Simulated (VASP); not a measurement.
Method: PBE GGA with spin-orbit coupling, VASP's PBE PAW potentials (set 64) (plane waves; VASP 6.6.1).

VASP ran on this input.

KPOINTS:
```
kpoints
0
Gamma
10 10 6
```

**INCAR**
```
SYSTEM = Y
PREC = Accurate; ENCUT = 400; LREAL = F
LASPH = T
EDIFF = 1E-6; NELM = 100; ALGO = Normal
LMAXMIX = 4
ISMEAR = 0; SIGMA = 0.05
GGA = PE; GGA_COMPAT = F
MAGMOM = 0 0 0 0 0 0
LSORBIT = T
LWAVE = F; LCHARG = F
```

**KPOINTS_OPT**
```
k-points along high-symmetry lines
5
Line-mode
Reciprocal
  0.000000   0.000000   0.000000 ! GAMMA
 -0.000000   0.500000   0.000000 ! M

 -0.000000   0.500000   0.000000 ! M
 -0.333333   0.666667   0.000000 ! K

 -0.333333   0.666667   0.000000 ! K
  0.000000   0.000000   0.000000 ! GAMMA

  0.000000   0.000000   0.000000 ! GAMMA
  0.000000   0.000000   0.500000 ! A

  0.000000   0.000000   0.500000 ! A
 -0.000000   0.500000   0.500000 ! L

 -0.000000   0.500000   0.500000 ! L
 -0.333333   0.666667   0.500000 ! H

 -0.333333   0.666667   0.500000 ! H
  0.000000   0.000000   0.500000 ! A

 -0.000000   0.500000   0.500000 ! L
 -0.000000   0.500000   0.000000 ! M

 -0.333333   0.666667   0.500000 ! H
 -0.333333   0.666667   0.000000 ! K
```

**POSCAR**
```
Y
1
    1.8283887459    -3.1668624816    -0.0000000000
    1.8283887459     3.1668624816    -0.0000000000
    0.0000000000    -0.0000000000     5.6438095468
Y
2
Direct
  0.3333330000   0.6666670000   0.2500000000
  0.6666670000   0.3333330000   0.7500000000
```

POTCAR, in this order: Y_sv (PBE.64 set). Program: vasp_ncl.

The run wrote:

### OSZICAR
```
       N       E                     dE             d eps       ncg     rms          rms(c)
DAV:   1     0.103001836695E+03    0.10300E+03   -0.96542E+03  3408   0.116E+03
DAV:   2    -0.200112962166E+01   -0.10500E+03   -0.10146E+03  3882   0.302E+02
DAV:   3    -0.126636169036E+02   -0.10662E+02   -0.10321E+02  5548   0.536E+01
DAV:   4    -0.133428454468E+02   -0.67923E+00   -0.67584E+00  4814   0.143E+01
DAV:   5    -0.133652273176E+02   -0.22382E-01   -0.22377E-01  4758   0.216E+00    0.338E+01
DAV:   6    -0.130367233376E+02    0.32850E+00   -0.42695E-01  3486   0.475E+00    0.210E+01
DAV:   7    -0.129708810396E+02    0.65842E-01   -0.70591E-01  3876   0.559E+00    0.615E+00
DAV:   8    -0.129809583392E+02   -0.10077E-01   -0.88922E-02  4578   0.139E+00    0.139E+00
DAV:   9    -0.129719473564E+02    0.90110E-02   -0.37277E-02  3522   0.147E+00    0.360E-01
DAV:  10    -0.129722215918E+02   -0.27424E-03   -0.37068E-03  4268   0.441E-01    0.120E-01
DAV:  11    -0.129722319944E+02   -0.10403E-04   -0.18691E-04  4834   0.781E-02    0.390E-02
DAV:  12    -0.129722368039E+02   -0.48095E-05   -0.91966E-06  3918   0.265E-02    0.255E-02
DAV:  13    -0.129722384594E+02   -0.16555E-05   -0.73753E-07  2586   0.863E-03    0.949E-03
DAV:  14    -0.129722376385E+02    0.82092E-06   -0.61425E-07  2468   0.796E-03
   1 F= -.12972238E+02 E0= -.12970975E+02  d E =-.252518E-02  mag=     0.0000     0.0000     0.0000
       N       E                     dE             ncg
```

File OUTCAR:
```
------------------------ aborting loop because EDIFF is reached ----------------------------------------
  FORCE on cell =-STRESS in cart. coord.  units (eV):
  Direction    XX          YY          ZZ          XY          YZ          ZX
  --------------------------------------------------------------------------------------
  Total       -0.0122661     -0.0122661      0.0186825      0.0000000     -0.0000000     -0.0000000
  in kB       -0.3006888     -0.3006888      0.4579782      0.0000000     -0.0000000     -0.0000000
  external PRESSURE =      -0.0477998 kB  Pullay stress =       0.0000000 kB
  volume of cell :       65.36
      direct lattice vectors                 reciprocal lattice vectors
     1.828388746 -3.166862482  0.000000000     0.273464820 -0.157884974  0.000000000
     1.828388746  3.166862482  0.000000000     0.273464820  0.157884974  0.000000000
     0.000000000  0.000000000  5.643809547     0.000000000  0.000000000  0.177185284
 POSITION                                       TOTAL-FORCE (eV/Angst)
 -----------------------------------------------------------------------------------
      1.82839      1.05562      1.41095         0.000000      0.000000      0.000000
      1.82839     -1.05562      4.23286        -0.000000     -0.000000     -0.000000
 -----------------------------------------------------------------------------------
    total drift:                               -0.000067      0.000000      0.000000
  FREE ENERGIE OF THE ION-ELECTRON SYSTEM (eV)
  ---------------------------------------------------
  free  energy   TOTEN  =       -12.9722376385 eV

  energy  without entropy=      -12.9697124553  energy(sigma->0) =      -12.97097505

 Ion:    1  E_soc:     -0.0979346

 Ion:    2  E_soc:     -0.0979346
```
(Selected blocks of OUTCAR.)

**OUTCAR**
```
 val. band max:        3.0132610681   @ k =   0.4000   0.0000   0.1667

 cond. band min:       3.0689960148   @ k =   0.3000   0.1000   0.1667


 Fermi energy:         3.0146998310

 k-point     1 :       0.0000    0.0000    0.0000
  band No.  band energies     occupation
      1     -39.6583      1.00000
      2     -39.6583      1.00000
      3     -39.5786      1.00000
      4     -39.5786      1.00000
      5     -20.6054      1.00000
      6     -20.6054      1.00000
      7     -20.3235      1.00000
      8     -20.3235      1.00000
      9     -19.3006      1.00000
     10     -19.3006      1.00000
     11     -18.9990      1.00000
     12     -18.9990      1.00000
     13     -18.8955      1.00000
     14     -18.8955      1.00000
     15     -18.8617      1.00000
     16     -18.8617      1.00000
     17      -1.6704      1.00000
     18      -1.6704      1.00000
     19       1.1808      1.00000
     20       1.1808      1.00000
     21       4.0349      0.00000
     22       4.0349      0.00000
     23       4.7150      0.00000
     24       4.7150      0.00000
     25       4.7818      0.00000
     26       4.7818      0.00000
     27       5.1875      0.00000
     28       5.1875      0.00000
     29       5.3484      0.00000
     30       5.3535      0.00000

 k-point     2 :       0.1000   -0.0000    0.0000
  band No.  band energies     occupation
      1     -39.6534      1.00000
      2     -39.6534      1.00000
      3     -39.5772      1.00000
      4     -39.5772      1.00000
      5     -20.6057      1.00000
      6     -20.6057      1.00000
      7     -20.3411      1.00000
      8     -20.3411      1.00000
      9     -19.3010      1.00000
     10     -19.3010      1.00000
     11     -19.0197      1.00000
     12     -19.0197      1.00000
     13     -18.9226      1.00000
     14     -18.9226      1.00000
     15     -18.8736      1.00000
     16     -18.8736      1.00000
     17      -1.4600      1.00000
     18      -1.4600      1.00000
...
```

The crystal is Y in the hcp structure. It was relaxed first. It is a metal: the "val. band max" and "cond. band min" above are only the mesh states nearest the Fermi energy on either side, and the space between them is no band gap.
